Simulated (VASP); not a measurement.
# ZnCdO2 (P4/mmm) in VASP: further runs

Aim: see how the results for ZnCdO2 move with the level of theory and the settings. Levels: r2SCAN, PBE. Tasks: single point.

Everything below comes from runs of VASP 6.6.1. Logs are shortened: lines on timing, memory, paths and dates and some standing lists are left out, and cuts for length are marked.

## 1. The cell of the first run

Symmetry: P4/mmm, No. 123, tetragonal system. Conventional cell: a = 3.201 Å, b = 3.201 Å, c = 4.515 Å, α = 90.00°, β = 90.00°, γ = 90.00°. Cd (site symmetry 4/mmm) has 6 O at 2.26 Å within 3.0 Å. Within 3.0 Å of O (site symmetry 4/mmm) lie 2 Cd at 2.26 Å and 4 Zn at 2.26 Å. O (site symmetry 4/mmm) has 2 Zn at 2.26 Å and 4 Cd at 2.26 Å within 3.0 Å. Zn (site symmetry 4/mmm) has 6 O at 2.26 Å within 3.0 Å.

## 2. Single point, r2SCAN

POSCAR reads:

```
ZnCdO2
1.0
    3.2014430194      0.0000000000      0.0000000000
    0.0000000000      3.2014430194      0.0000000000
    0.0000000000      0.0000000000      4.5150801529
Cd O Zn
1 2 1
Direct
    0.0000000000      0.0000000000      0.0000000000
    0.0000000000      0.0000000000      0.5000000000
    0.5000000000      0.5000000000      0.0000000000
    0.5000000000      0.5000000000      0.5000000000
```

INCAR.step1 reads:

```
SYSTEM = ZnCdO2
PREC = Accurate
ENCUT = 660
ISMEAR = -1
SIGMA = 0.02
LREAL = .False.
LASPH = .True.
NELM = 120
NBANDS = 26
GGA = PE
ALGO = Normal
EDIFF = 1E-5
LWAVE = .True.
LCHARG = .False.
GGA_COMPAT = .False.
```

INCAR.step2 reads:

```
SYSTEM = ZnCdO2
PREC = Accurate
ENCUT = 660
EDIFF = 1E-6
ISMEAR = -1
SIGMA = 0.02
LREAL = .False.
LASPH = .True.
NELM = 120
ALGO = Normal
ISIF = 2
LWAVE = .False.
LCHARG = .False.
METAGGA = R2SCAN
LMIXTAU = .True.
NBANDS = 26
ISTART = 1
GGA_COMPAT = .False.
```

KPOINTS reads:

```
Automatic mesh
0
Gamma
  6 6 4
  0 0 0
```

Potentials or basis: VASP PAW PBE potentials, release 64 (Cd, O, Zn).

Launch:

```sh
cat potpaw_PBE.64/Cd/POTCAR potpaw_PBE.64/O/POTCAR potpaw_PBE.64/Zn/POTCAR > POTCAR
cp INCAR.step1 INCAR
mpirun -np 1 vasp_std > vasp.out
cp INCAR.step2 INCAR
mpirun -np 1 vasp_std > vasp.out
```

OUTCAR:

```text
SYSTEM = ZnCdO2
   PREC = Accurate
   ENCUT = 660
   EDIFF = 1E-6
   ISMEAR = -1
   LREAL = .False.
   LASPH = .True.
   NELM = 120
   ISIF = 2
   METAGGA = R2SCAN
   ISTART = 1

 ion  position               nearest neighbor table
   1  0.000  0.000  0.000-   2 2.26   2 2.26   3 2.26   3 2.26   3 2.26   3 2.26   4 3.20   4 3.20
                             4 3.20   4 3.20   4 3.20   4 3.20   4 3.20   4 3.20
   2  0.000  0.000  0.500-   1 2.26   1 2.26   4 2.26   4 2.26   4 2.26   4 2.26
   3  0.500  0.500  0.000-   4 2.26   4 2.26   1 2.26   1 2.26   1 2.26   1 2.26
   4  0.500  0.500  0.500-   3 2.26   3 2.26   2 2.26   2 2.26   2 2.26   2 2.26   1 3.20   1 3.20
                             1 3.20   1 3.20   1 3.20   1 3.20   1 3.20   1 3.20

  LATTYP: Found a simple tetragonal cell.
 ALAT       =     3.2014430194
 C/A-ratio  =     1.4103265701

  Lattice vectors:

 A1 = (   3.2014430194,   0.0000000000,   0.0000000000)
 A2 = (   0.0000000000,   3.2014430194,   0.0000000000)
 A3 = (   0.0000000000,   0.0000000000,   4.5150801529)

Analysis of symmetry for initial positions (statically):
=====================================================================
 Subroutine PRICEL returns:
 Original cell was already a primitive cell.

 Routine SETGRP: Setting up the symmetry group for a
 simple tetragonal supercell.

 Subroutine GETGRP returns: Found 16 space group operations
 (whereof 16 operations were pure point group operations)
 out of a pool of 16 trial point group operations.

The static configuration has the point symmetry D_4h.

Analysis of symmetry for dynamics (positions and initial velocities):
=====================================================================
 Subroutine PRICEL returns:
 Original cell was already a primitive cell.

 Routine SETGRP: Setting up the symmetry group for a
 simple tetragonal supercell.

 Subroutine GETGRP returns: Found 16 space group operations
 (whereof 16 operations were pure point group operations)
 out of a pool of 16 trial point group operations.

The dynamic configuration has the point symmetry D_4h.

 Subroutine INISYM returns: Found 16 space group operations
 (whereof 16 operations are pure point group operations),
 and found     1 'primitive' translations

----------------------------------------------------------------------------------------

                                     Primitive cell

  volume of cell :      46.2761

  direct lattice vectors                    reciprocal lattice vectors
     3.201443019  0.000000000  0.000000000     0.312359144  0.000000000  0.000000000
     0.000000000  3.201443019  0.000000000     0.000000000  0.312359144  0.000000000
     0.000000000  0.000000000  4.515080153     0.000000000  0.000000000  0.221480011

  length of vectors
     3.201443019  3.201443019  4.515080153     0.312359144  0.312359144  0.221480011

  position of ions in fractional coordinates (direct lattice)
     0.000000000  0.000000000  0.000000000
     0.000000000  0.000000000  0.500000000
     0.500000000  0.500000000  0.000000000
     0.500000000  0.500000000  0.500000000

  ion indices of the primitive-cell ions
   primitive index   ion index
                 1           1
                 2           2
                 3           3
                 4           4

----------------------------------------------------------------------------------------

 KPOINTS: Automatic mesh

Automatic generation of k-mesh.
 Grid dimensions read from file:
 generate k-points for:    6    6    4

 Generating k-lattice:

  Cartesian coordinates                     Fractional coordinates (reciprocal lattice)
     0.052059857  0.000000000  0.000000000     0.166666667  0.000000000  0.000000000
     0.000000000  0.052059857  0.000000000     0.000000000  0.166666667  0.000000000
     0.000000000  0.000000000  0.055370003     0.000000000  0.000000000  0.250000000

  Length of vectors
     0.052059857  0.052059857  0.055370003

  Shift w.r.t. Gamma in fractional coordinates (k-lattice)
     0.000000000  0.000000000  0.000000000

 Subroutine IBZKPT returns following result:
 ===========================================

 Found     30 irreducible k-points:

 Following reciprocal coordinates:
            Coordinates               Weight
  0.000000  0.000000  0.000000      1.000000
  0.166667  0.000000  0.000000      4.000000
  0.333333  0.000000  0.000000      4.000000
  0.500000  0.000000  0.000000      2.000000
  0.166667  0.166667  0.000000      4.000000
  0.333333  0.166667  0.000000      8.000000
[... 16 lines left out ...]
  0.333333  0.000000  0.500000      4.000000
  0.500000  0.000000  0.500000      2.000000
 [... further k-points ...]
   k-points           NKPTS =     30   k-points in BZ     NKDIM =     30   number of bands    NBANDS=     26
   number of dos      NEDOS =    301   number of ions     NIONS =      4
   total plane-waves  NPLWV =  31360
   dimension x,y,z NGX =    28 NGY =   28 NGZ =   40
   dimension x,y,z NGXF=    56 NGYF=   56 NGZF=   80
   ions per type =               1   2   1
   NGX,Y,Z   is equivalent  to a cutoff of  14.54, 14.54, 14.73 a.u.
   NGXF,Y,Z  is equivalent  to a cutoff of  29.08, 29.08, 29.46 a.u.
 SYSTEM =  ZnCdO2
   PREC   = accura    normal or accurate (medium, high low for compatibility)
   ISTART =      1    job   : 0-new  1-cont  2-samecut
   ICHARG =      0    charge: 1-file 2-atom 10-const
   ISPIN  =      1    spin polarized calculation?
   LNONCOLLINEAR =      F non collinear calculations
   LSORBIT =      F    spin-orbit coupling
   LASPH  =      T    aspherical Exc in radial PAW
   ENCUT  =  660.0 eV  48.51 Ry    6.96 a.u.   6.71  6.71  9.46*2*pi/ulx,y,z
   NELM   =    120;   NELMIN=  2; NELMDL=  0     # of ELM steps
   EDIFF  = 0.1E-05   stopping-criterion for ELM
   LREAL  =      F    real-space projection
   EDIFFG = 0.1E-04   stopping-criterion for IOM
   NSW    =      0    number of steps for IOM
   IBRION =     -1    ionic relax: 0-MD 1-quasi-New 2-CG
   NFREE  =      0    steps in history (QN), initial steepest desc. (CG)
   ISIF   =      2    stress and relaxation
   ISYM   =      2    0-nonsym 1-usesym 2-fastsym
   POTIM  = 0.5000    time-step for ionic-motion
   TEBEG  =    0.0;   TEEND  =   0.0 temperature during run
   PSTRESS=    0.0 pullay stress
   NELECT =      36.0000    total number of electrons
   NUPDOWN=      -1.0000    fix difference up-down
   EMIN   =  10.00;   EMAX   =-10.00  energy-range for DOS
   EFERMI =   0.00;   METHOD = LEGACY
   ISMEAR =    -1;   SIGMA  =   0.02  broadening in eV -4-tet -1-fermi 0-gaus
   EFERMI_NEDOS =   21; number of points for ismear=-14 and -15
   IALGO  =     38    algorithm
   IMIX   =      4    mixing-type and parameters
     AMIX     =   0.40;   BMIX     =  1.00
     AMIX_MAG =   1.60;   BMIX_MAG =  1.00
  volume/ion in A,a.u.               =      11.57        78.07
  Fermi-wavevector in a.u.,A,eV,Ry     =   1.505648  2.845261 30.844062  2.266975
  Thomas-Fermi vector in A             =   2.616469
   LORBIT       =      0    0 simple, 1 ext, 2 COOP (PROOUT), +10 PAW based schemes
   METAGGA = R2SCAN    functional components
   LHFCALC =     F    Hartree Fock is set to
   AEXX    =    0.0000 exact exchange contribution
   IVDW    =     0    specifies the selected vdW correction
   LEPSILON=     F    determine dielectric tensor
   LRPA    =     F    only Hartree local field effects (RPA)
 non-spin polarized calculation
  energy-cutoff  :      660.00
  volume of cell :       46.28
 maximum number of plane-waves:      1799
 NGX is ok and might be reduce to    28
   NGX = 13   NGY = 13   NGZ = 19

 number of electron      35.9999972 magnetization

 Free energy of the ion-electron system (eV)
  ---------------------------------------------------
  ext. energy  EPLUGINS =         0.00000000
  ---------------------------------------------------
  free energy    TOTEN  =       -46.03190148 eV

  energy without entropy =      -46.03113313  energy(sigma->0) =      -46.03151730

 E-fermi :   2.3365     XC(G=0): -12.5567

 val. band max:        2.3159772081   @ k =   0.5000   0.0000   0.5000
 cond. band min:       3.7984432681   @ k =   0.1667   0.0000   0.0000
 fundamental gap:      1.4824660600
 Fermi energy:         2.3365168479

 k-point     1 :       0.0000    0.0000    0.0000
  band No.  band energies     occupation
      1     -16.8702      2.00000
      2     -15.9980      2.00000
      3      -5.0357      2.00000
      4      -4.3385      2.00000
      5      -4.3385      2.00000
      6      -4.1559      2.00000
[... 18 lines left out ...]
     25      19.0442      0.00000
     26      19.9400      0.00000

 k-point     2 :       0.1667    0.0000    0.0000
  band No.  band energies     occupation
      1     -16.7262      2.00000
      2     -15.9539      2.00000
      3      -5.0362      2.00000
      4      -4.5626      2.00000
      5      -4.5466      2.00000
      6      -4.3114      2.00000
[... 18 lines left out ...]
     25      17.1940      0.00000
     26      18.1639      0.00000

 k-point     3 :       0.3333    0.0000    0.0000
  band No.  band energies     occupation
      1     -16.3809      2.00000
      2     -15.9048      2.00000
      3      -5.3651      2.00000
      4      -5.1397      2.00000
      5      -4.9004      2.00000
      6      -4.2543      2.00000
[... 18 lines left out ...]
     25      15.2281      0.00000
     26      17.9895      0.00000

 k-point     4 :       0.5000    0.0000    0.0000
  band No.  band energies     occupation
      1     -16.1036      2.00000
      2     -15.9749      2.00000
      3      -5.6432      2.00000
      4      -5.3813      2.00000
      5      -5.0365      2.00000
      6      -4.3748      2.00000
[... 18 lines left out ...]
     25      14.7358      0.00000
     26      17.2138      0.00000
[... 496 lines left out ...]
      1     -16.2769      2.00000
      2     -16.2394      2.00000
      3      -5.3513      2.00000
      4      -5.0009      2.00000
      5      -4.9115      2.00000
      6      -4.5792      2.00000
[... 18 lines left out ...]
     25      15.6532      0.00000
     26      17.3531      0.00000

 k-point    23 :       0.3333    0.0000    0.5000
  band No.  band energies     occupation
      1     -16.0511      2.00000
      2     -16.0372      2.00000
      3      -5.5743      2.00000
      4      -5.4817      2.00000
      5      -5.1860      2.00000
      6      -5.1819      2.00000
[... 18 lines left out ...]
     25      15.1614      0.00000
     26      16.5558      0.00000

 k-point    24 :       0.5000    0.0000    0.5000
  band No.  band energies     occupation
      1     -15.9515      2.00000
      2     -15.9095      2.00000
      3      -5.8811      2.00000
      4      -5.7068      2.00000
      5      -5.4284      2.00000
      6      -5.2463      2.00000
[... 18 lines left out ...]
     25      15.5298      0.00000
     26      16.0903      0.00000

 [... further k-points ...]

------------------------ aborting loop because EDIFF is reached ----------------------------------------

  FORCE on cell =-STRESS in cart. coord.  units (eV):
  Direction    XX          YY          ZZ          XY          YZ          ZX
  --------------------------------------------------------------------------------------
  -------------------------------------------------------------------------------------
  Total        0.4360356      0.4360356      0.4024531      0.0000000      0.0000000      0.0000000
  in kB       15.0964744     15.0964744     13.9337763      0.0000000      0.0000000      0.0000000
  external PRESSURE =      14.7089084 kB  Pullay stress =       0.0000000 kB

 VOLUME and BASIS-vectors are now :
 -----------------------------------------------------------------------------
  energy-cutoff  :      660.00
  volume of cell :       46.28
      direct lattice vectors                 reciprocal lattice vectors
     3.201443019  0.000000000  0.000000000     0.312359144  0.000000000  0.000000000
     0.000000000  3.201443019  0.000000000     0.000000000  0.312359144  0.000000000
     0.000000000  0.000000000  4.515080153     0.000000000  0.000000000  0.221480011

 POSITION                                       TOTAL-FORCE (eV/Angst)
 -----------------------------------------------------------------------------------
      0.00000      0.00000      0.00000         0.000000      0.000000      0.000000
      0.00000      0.00000      2.25754         0.000000      0.000000      0.000000
      1.60072      1.60072      0.00000         0.000000      0.000000      0.000000
      1.60072      1.60072      2.25754         0.000000      0.000000      0.000000
 -----------------------------------------------------------------------------------
    total drift:                                0.000000      0.000000      0.000000

  FREE ENERGIE OF THE ION-ELECTRON SYSTEM (eV)
  ---------------------------------------------------
  free  energy   TOTEN  =       -46.0319014784 eV

  energy  without entropy=      -46.0311331268  energy(sigma->0) =      -46.03151730
```

It took 2.5 min on 1 thread of Intel Xeon (Emerald Rapids), shared host; peak memory 0.21 GiB.

What came out:

```yaml
Free_energy: -46.0319 eV
Pressure: 1.5 GPa
Band_gap_on_the_k_mesh: zero (filled and empty bands overlap)
```

Stress tensor (GPa, compression positive):
```
1.51 0.00 0.00
0.00 1.51 0.00
0.00 0.00 1.39
```

Levels at points of the mesh, in eV from the Fermi level:
```tsv
k point	band 14	band 15	band 16	band 17	band 18	band 19	band 20	band 21	band 22	band 23
(0.00, 0.00, 0.00)	-2.99	-2.99	-1.85	-1.84	-1.84	-0.02	4.24	9.71	11.23	14.29
(0.50, 0.00, 0.00)	-3.47	-2.92	-2.64	-1.10	-0.12	5.55	6.00	8.96	9.45	10.17
(0.50, 0.50, 0.00)	-5.26	-3.05	-2.97	-2.97	-2.95	3.07	5.26	9.67	9.67	11.39
(0.00, 0.00, 0.50)	-2.90	-2.25	-2.25	-2.16	-2.16	3.58	4.57	10.89	11.75	11.81
(0.50, 0.00, 0.50)	-4.33	-0.93	-0.91	-0.05	-0.02	4.85	5.11	7.48	8.87	11.52
(0.50, 0.50, 0.50)	-3.76	-3.68	-3.68	-2.86	-2.01	5.46	7.56	9.76	9.76	9.83
```

Caveat: semilocal functionals underestimate gaps, and a narrow one can read as zero; the PAW data sets were made with another functional, which shifts forces and pressure a little.

[end of part 1 of 2]

The gap in the log of VASP goes by the Fermi energy; the results here count the filled bands.